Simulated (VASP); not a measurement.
OSZICAR of a VASP run on Cd₃₁InTe₃₂:

### OSZICAR
```
       N       E                     dE             d eps       ncg     rms          rms(c)
DAV:   1     0.466246541985E+04    0.46625E+04   -0.24060E+05   688   0.126E+03
DAV:   2     0.241259713916E+03   -0.44212E+04   -0.42328E+04   764   0.347E+02
DAV:   3    -0.149127847064E+03   -0.39039E+03   -0.38549E+03   764   0.103E+02
DAV:   4    -0.158723467723E+03   -0.95956E+01   -0.95601E+01   752   0.147E+01
DAV:   5    -0.158966930545E+03   -0.24346E+00   -0.24333E+00   792   0.220E+00    0.310E+01
RMM:   6    -0.151574382823E+03    0.73925E+01   -0.17340E+01   680   0.635E+00    0.237E+01
RMM:   7    -0.151188698609E+03    0.38568E+00   -0.94785E+00   680   0.309E+00    0.591E+00
RMM:   8    -0.151116449257E+03    0.72249E-01   -0.65230E-01   680   0.134E+00    0.244E+00
RMM:   9    -0.151105177959E+03    0.11271E-01   -0.12699E-01   680   0.469E-01    0.965E-01
RMM:  10    -0.151105495773E+03   -0.31781E-03   -0.12337E-02   693   0.166E-01    0.272E-01
RMM:  11    -0.151106554291E+03   -0.10585E-02   -0.33899E-03   699   0.788E-02    0.890E-02
RMM:  12    -0.151106656476E+03   -0.10218E-03   -0.57836E-04   680   0.414E-02    0.560E-02
RMM:  13    -0.151106679752E+03   -0.23276E-04   -0.13342E-04   572   0.173E-02    0.589E-02
RMM:  14    -0.151106676055E+03    0.36969E-05   -0.20842E-05   437   0.735E-03
   1 F= -.15110668E+03 E0= -.15110668E+03  d E =-.151107E+03
       N       E                     dE             d eps       ncg     rms          rms(c)
DAV:   1    -0.151139557619E+03   -0.32878E-01   -0.10317E+01   720   0.487E+00    0.702E-01
RMM:   2    -0.151146742471E+03   -0.71849E-02   -0.87769E-02   680   0.471E-01    0.175E-01
RMM:   3    -0.151147732910E+03   -0.99044E-03   -0.11916E-02   680   0.178E-01    0.129E-01
RMM:   4    -0.151147759168E+03   -0.26258E-04   -0.19211E-03   683   0.687E-02    0.818E-02
RMM:   5    -0.151147778466E+03   -0.19297E-04   -0.51465E-04   677   0.340E-02    0.206E-02
RMM:   6    -0.151147782736E+03   -0.42706E-05   -0.75338E-05   559   0.128E-02
   2 F= -.15114778E+03 E0= -.15114778E+03  d E =-.411067E-01
       N       E                     dE             d eps       ncg     rms          rms(c)
DAV:   1    -0.151159856540E+03   -0.12078E-01   -0.91398E+00   704   0.458E+00    0.653E-01
RMM:   2    -0.151166147739E+03   -0.62912E-02   -0.77069E-02   680   0.443E-01    0.162E-01
RMM:   3    -0.151167019796E+03   -0.87206E-03   -0.10449E-02   680   0.168E-01    0.122E-01
RMM:   4    -0.151167046078E+03   -0.26282E-04   -0.17280E-03   685   0.646E-02    0.802E-02
RMM:   5    -0.151167055630E+03   -0.95515E-05   -0.37887E-04   669   0.308E-02    0.177E-02
RMM:   6    -0.151167060573E+03   -0.49438E-05   -0.67380E-05   539   0.119E-02
   3 F= -.15116706E+03 E0= -.15116706E+03  d E =-.603845E-01
       N       E                     dE             d eps       ncg     rms          rms(c)
DAV:   1    -0.151126567182E+03    0.40488E-01   -0.36589E+01   688   0.916E+00    0.129E+00
RMM:   2    -0.151151579356E+03   -0.25012E-01   -0.30733E-01   680   0.901E-01    0.321E-01
RMM:   3    -0.151155002431E+03   -0.34231E-02   -0.41376E-02   680   0.340E-01    0.243E-01
RMM:   4    -0.151155086559E+03   -0.84128E-04   -0.64706E-03   682   0.131E-01    0.159E-01
RMM:   5    -0.151155146882E+03   -0.60323E-04   -0.19227E-03   684   0.664E-02    0.381E-02
RMM:   6    -0.151155164519E+03   -0.17638E-04   -0.28971E-04   643   0.246E-02    0.218E-02
RMM:   7    -0.151155171014E+03   -0.64947E-05   -0.82052E-05   578   0.135E-02
   4 F= -.15115517E+03 E0= -.15115517E+03  d E =-.484950E-01
       N       E                     dE             d eps       ncg     rms          rms(c)
DAV:   1    -0.151156752134E+03   -0.15876E-02   -0.17708E+01   688   0.641E+00    0.924E-01
RMM:   2    -0.151168696559E+03   -0.11944E-01   -0.14797E-01   680   0.620E-01    0.224E-01
RMM:   3    -0.151170366909E+03   -0.16703E-02   -0.20109E-02   680   0.235E-01    0.164E-01
RMM:   4    -0.151170414944E+03   -0.48036E-04   -0.32318E-03   685   0.899E-02    0.113E-01
RMM:   5    -0.151170422847E+03   -0.79028E-05   -0.77904E-04   679   0.438E-02    0.235E-02
RMM:   6    -0.151170431547E+03   -0.86996E-05   -0.13073E-04   599   0.165E-02    0.147E-02
RMM:   7    -0.151170433992E+03   -0.24453E-05   -0.35157E-05   470   0.886E-03
   5 F= -.15117043E+03 E0= -.15117043E+03  d E =-.637579E-01
       N       E                     dE             d eps       ncg     rms          rms(c)
DAV:   1    -0.151174939483E+03   -0.45079E-02   -0.28809E+00   704   0.257E+00    0.302E-01
RMM:   2    -0.151176672134E+03   -0.17327E-02   -0.20463E-02   680   0.236E-01    0.754E-02
RMM:   3    -0.151176917123E+03   -0.24499E-03   -0.28021E-03   680   0.898E-02    0.615E-02
RMM:   4    -0.151176919347E+03   -0.22247E-05   -0.42480E-04   672   0.341E-02    0.403E-02
RMM:   5    -0.151176920585E+03   -0.12375E-05   -0.11680E-04   620   0.171E-02    0.975E-03
RMM:   6    -0.151176921588E+03   -0.10028E-05   -0.19818E-05   419   0.637E-03
   6 F= -.15117692E+03 E0= -.15117692E+03  d E =-.648760E-02
       N       E                     dE             d eps       ncg     rms          rms(c)
DAV:   1    -0.151176534937E+03    0.38565E-03   -0.77304E+00   688   0.421E+00    0.490E-01
RMM:   2    -0.151181195447E+03   -0.46605E-02   -0.54897E-02   680   0.388E-01    0.121E-01
RMM:   3    -0.151181854201E+03   -0.65875E-03   -0.75043E-03   680   0.147E-01    0.100E-01
RMM:   4    -0.151181862212E+03   -0.80116E-05   -0.11321E-03   681   0.560E-02    0.668E-02
RMM:   5    -0.151181865103E+03   -0.28911E-05   -0.32023E-04   663   0.284E-02    0.157E-02
RMM:   6    -0.151181868153E+03   -0.30499E-05   -0.56101E-05   503   0.106E-02
   7 F= -.15118187E+03 E0= -.15118187E+03  d E =-.114342E-01
       N       E                     dE             d eps       ncg     rms          rms(c)
DAV:   1    -0.151181897036E+03   -0.31932E-04   -0.13886E-01   744   0.564E-01    0.640E-02
RMM:   2    -0.151181983340E+03   -0.86304E-04   -0.10001E-03   679   0.521E-02    0.156E-02
RMM:   3    -0.151181995570E+03   -0.12229E-04   -0.13693E-04   623   0.198E-02    0.149E-02
RMM:   4    -0.151181995763E+03   -0.19318E-06   -0.20999E-05   416   0.749E-03
   8 F= -.15118200E+03 E0= -.15118200E+03  d E =-.115618E-01
       N       E                     dE             d eps       ncg     rms          rms(c)
DAV:   1    -0.151183050480E+03   -0.10549E-02   -0.10497E+00   688   0.162E+00    0.221E-01
RMM:   2    -0.151183854368E+03   -0.80389E-03   -0.93938E-03   680   0.161E-01    0.521E-02
RMM:   3    -0.151183968713E+03   -0.11435E-03   -0.12687E-03   680   0.617E-02    0.449E-02
RMM:   4    -0.151183973556E+03   -0.48435E-05   -0.19207E-04   671   0.237E-02    0.296E-02
RMM:   5    -0.151183975070E+03   -0.15133E-05   -0.53643E-05   525   0.120E-02
   9 F= -.15118398E+03 E0= -.15118398E+03  d E =-.197931E-02
       N       E                     dE             d eps       ncg     rms          rms(c)
DAV:   1    -0.151184216549E+03   -0.24299E-03   -0.28393E-01   712   0.842E-01    0.113E-01
RMM:   2    -0.151184439698E+03   -0.22315E-03   -0.25952E-03   680   0.843E-02    0.273E-02
RMM:   3    -0.151184472138E+03   -0.32441E-04   -0.35485E-04   680   0.325E-02    0.252E-02
RMM:   4    -0.151184473622E+03   -0.14833E-05   -0.54245E-05   526   0.125E-02
  10 F= -.15118447E+03 E0= -.15118447E+03  d E =-.247786E-02
```

### Question
Which electronic solver shows in the log?

### Answer
It is blocked Davidson (ALGO = Normal, or the opening steps of other solvers) and then RMM-DIIS (ALGO = Fast or VeryFast). The INCAR had ALGO = Fast.

### Question
Can the final energy be trusted as converged?

### Answer
The run converged. It stopped with EDIFF = 1E-5, NELM = 100, NSW = 60 and EDIFFG = -0.03 after 10 ionic steps (PBE GGA, plane waves, VASP's PBE PAW potentials (set 64)). The cell is charged, with a uniform compensating background. The supercell is sampled at Γ alone, which is coarse: total energies, pressure and levels can be off, energies of defects by several tenths of an eV.

The cell is a supercell with a defect, built from CdTe (zinc blende): In_Cd, charge -1. The run is not spin-polarised, so no state with unpaired spins was tried.
